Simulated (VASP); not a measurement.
Method: PBE GGA, VASP's PBE PAW potentials (set 64) (plane waves; VASP).

Input for VASP

File POSCAR:
```
ZrS2
1.0
  1.8431586760  -3.1924444960   0.0000000000
  1.8431586760   3.1924444960   0.0000000000
  0.0000000000   0.0000000000   6.3408382366
Zr S
1 2
Direct
  0.0000000000   1.0000000000   0.0000000000
  0.3333330000   0.6666670000   0.2283806159
  0.6666670000   0.3333330000   0.7716193841
```

**INCAR**
```
ALGO = Normal
EDIFF = 1E-6
EDIFFG = -0.02
ENCUT = 500
GGA = PE
IBRION = 2
ISIF = 3
ISMEAR = 0
LASPH = .TRUE.
LCHARG = .FALSE.
LMAXMIX = 4
LREAL = .FALSE.
LWAVE = .FALSE.
NELM = 100
NSW = 40
PREC = Accurate
SIGMA = 0.05
SYSTEM = ZrS2
```

File KPOINTS:
```
Automatic mesh
0
Gamma
7 7 4
0 0 0
```

POTCAR, in this order: Zr_sv S (PBE.64 set). Program: vasp_std.

Output

File OSZICAR:
```
       N       E                     dE             d eps       ncg     rms          rms(c)
DAV:   1     0.180371143609E+03    0.18037E+03   -0.11664E+04   896   0.132E+03
DAV:   2    -0.126204603563E+02   -0.19299E+03   -0.19042E+03  1144   0.310E+02
DAV:   3    -0.232992124943E+02   -0.10679E+02   -0.10660E+02  1608   0.703E+01
DAV:   4    -0.236162656468E+02   -0.31705E+00   -0.31700E+00  1248   0.989E+00
DAV:   5    -0.236225405845E+02   -0.62749E-02   -0.62747E-02  1464   0.127E+00    0.162E+01
DAV:   6    -0.214837610149E+02    0.21388E+01   -0.89233E+00  1048   0.166E+01    0.818E+00
DAV:   7    -0.214304056892E+02    0.53355E-01   -0.65082E-01  1400   0.487E+00    0.371E+00
DAV:   8    -0.214341165067E+02   -0.37108E-02   -0.85884E-02  1168   0.202E+00    0.684E-01
DAV:   9    -0.214351771239E+02   -0.10606E-02   -0.11047E-02  1312   0.728E-01    0.449E-01
DAV:  10    -0.214354255074E+02   -0.24838E-03   -0.18101E-03  1216   0.309E-01    0.148E-01
DAV:  11    -0.214354486441E+02   -0.23137E-04   -0.16033E-04  1232   0.864E-02    0.518E-02
DAV:  12    -0.214354842908E+02   -0.35647E-04   -0.69526E-05  1152   0.575E-02    0.285E-02
DAV:  13    -0.214354855150E+02   -0.12242E-05   -0.17796E-06  1152   0.839E-03    0.132E-02
DAV:  14    -0.214354868380E+02   -0.13231E-05   -0.29681E-06  1120   0.116E-02    0.265E-03
DAV:  15    -0.214354869449E+02   -0.10682E-06   -0.16675E-07   728   0.258E-03
   1 F= -.21435487E+02 E0= -.21435487E+02  d E =-.214355E+02
       N       E                     dE             d eps       ncg     rms          rms(c)
DAV:   1    -0.214359162796E+02   -0.42944E-03   -0.16695E-02   896   0.993E-01    0.109E-01
DAV:   2    -0.214356614237E+02    0.25486E-03   -0.11237E-03  1048   0.243E-01    0.549E-02
DAV:   3    -0.214356198298E+02    0.41594E-04   -0.10730E-04  1208   0.642E-02    0.265E-02
DAV:   4    -0.214356095292E+02    0.10301E-04   -0.37571E-05  1368   0.370E-02    0.116E-02
DAV:   5    -0.214356086532E+02    0.87609E-06   -0.56616E-06  1216   0.131E-02
   2 F= -.21435609E+02 E0= -.21435609E+02  d E =-.121708E-03
```

OUTCAR:
```
------------------------ aborting loop because EDIFF is reached ----------------------------------------
  FORCE on cell =-STRESS in cart. coord.  units (eV):
  Direction    XX          YY          ZZ          XY          YZ          ZX
  --------------------------------------------------------------------------------------
  Total       -0.0098531     -0.0098531      0.0584076      0.0000000      0.0000000      0.0000000
  in kB       -0.2114322     -0.2114322      1.2533395      0.0000000      0.0000000      0.0000000
  external PRESSURE =       0.2768250 kB  Pullay stress =       0.0000000 kB
  volume of cell :       74.66
      direct lattice vectors                 reciprocal lattice vectors
     1.842499561 -3.191302875 -0.000000000     0.271370485 -0.156675822  0.000000000
     1.842499561  3.191302875  0.000000000     0.271370485  0.156675822  0.000000000
    -0.000000000  0.000000000  6.349010112     0.000000000 -0.000000000  0.157504868
 POSITION                                       TOTAL-FORCE (eV/Angst)
 -----------------------------------------------------------------------------------
      1.84250     -3.19130      6.34901        -0.000000      0.000000      0.000000
      1.84250      1.06377      1.44936        -0.000000     -0.000000     -0.018846
      1.84250     -1.06377      4.89965         0.000000      0.000000      0.018846
 -----------------------------------------------------------------------------------
    total drift:                               -0.000000      0.000000      0.000000
  FREE ENERGIE OF THE ION-ELECTRON SYSTEM (eV)
  ---------------------------------------------------
  free  energy   TOTEN  =       -21.4356086532 eV

  energy  without entropy=      -21.4356086532  energy(sigma->0) =      -21.43560865

 reached required accuracy - stopping structural energy minimisation
```
(Selected blocks of OUTCAR.)

### CONTCAR
```
ZrS2
   1.00000000000000
     1.8424995610272412   -3.1913028753547388   -0.0000000000000000
     1.8424995610272412    3.1913028753547388    0.0000000000000000
    -0.0000000000000000    0.0000000000000000    6.3490101122780827
  Zr              S
     1     2
Direct
     1.0000000000000000    0.0000000000000000    1.0000000000000000
     0.3333330000000032    0.6666669999999968    0.2282805096673872
     0.6666669999999968    0.3333330000000032    0.7717194903326129
```

File OUTCAR:
```
 val. band max:        3.5561034135   @ k =   0.0000   0.0000   0.0000

 cond. band min:       4.6949046299   @ k =   0.4286  -0.0000   0.5000


 Fermi energy:         3.9222517288

 k-point     1 :       0.0000    0.0000    0.0000
  band No.  band energies     occupation
      1     -45.3539      2.00000
      2     -23.4079      2.00000
      3     -23.2584      2.00000
      4     -23.2584      2.00000
      5      -8.8596      2.00000
      6      -7.5875      2.00000
      7      -0.4365      2.00000
      8       0.9341      2.00000
      9       0.9341      2.00000
     10       3.3667      2.00000
     11       3.5561      2.00000
     12       3.5561      2.00000
     13       5.2378      0.00000
     14       5.2378      0.00000
     15       6.0267      0.00000
     16       8.6740      0.00000

 k-point     2 :       0.1429    0.0000    0.0000
  band No.  band energies     occupation
      1     -45.3505      2.00000
      2     -23.3978      2.00000
      3     -23.3059      2.00000
      4     -23.2687      2.00000
      5      -8.6622      2.00000
      6      -7.6271      2.00000
      7      -0.1740      2.00000
      8       0.7055      2.00000
      9       1.0503      2.00000
     10       2.4420      2.00000
     11       3.0924      2.00000
     12       3.4942      2.00000
     13       5.3032      0.00000
     14       5.8068      0.00000
     15       6.2650      0.00000
     16       8.2124      0.00000

 k-point     3 :       0.2857    0.0000    0.0000
  band No.  band energies     occupation
      1     -45.3431      2.00000
      2     -23.4119      2.00000
      3     -23.3738      2.00000
      4     -23.2915      2.00000
      5      -8.2069      2.00000
      6      -7.6911      2.00000
      7       0.2110      2.00000
      8       0.6889      2.00000
      9       0.9688      2.00000
     10       1.2243      2.00000
     11       2.6146      2.00000
     12       3.0534      2.00000
     13       5.0407      0.00000
...
```

Without a dispersion term in the relaxation, distances and binding between the weakly bound layers, chains or molecules are unreliable, and so is what depends on them.

The compound is ZrS2 in the 1T layered structure. This run relaxes it. Symmetry was kept, so distortions that lower it aren't found.
